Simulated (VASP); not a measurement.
OSZICAR of a static VASP run on a graphene sheet on a four-layer Al slab (12 Al and 8 C atoms):

File OSZICAR:
```
       N       E                     dE             d eps       ncg     rms          rms(c)
DAV:   1    -0.116301747444E+03   -0.11630E+03   -0.14090E-04   720   0.416E-02    0.105E-02
DAV:   2    -0.116301924765E+03   -0.17732E-03   -0.13164E-03   703   0.100E-01    0.314E-02
DAV:   3    -0.116301727352E+03    0.19741E-03   -0.95857E-04   770   0.850E-02    0.321E-03
DAV:   4    -0.116301725488E+03    0.18636E-05   -0.19856E-05   743   0.149E-02    0.286E-03
DAV:   5    -0.116301725589E+03   -0.10099E-06   -0.18160E-06   581   0.518E-03
   1 F= -.12066957E+03 E0= -.12067110E+03  d E =0.459313E-02
```

Question: Which electronic solver shows in the log?

Answer: It is blocked Davidson (ALGO = Normal, or the opening steps of other solvers). The INCAR had ALGO = Normal.

Question: Can the final energy be trusted as converged?

Answer: The electronic loop converged. It stopped with EDIFF = 1E-6, NELM = 100 (PBE GGA with D3 dispersion (Becke-Johnson damping), plane waves, VASP's PBE PAW potentials (set 64)). This is a single-point energy: the atoms were not moved, and forces of up to 0.06 eV/Å remain.

The cell is a stack of two materials on one in-plane lattice.
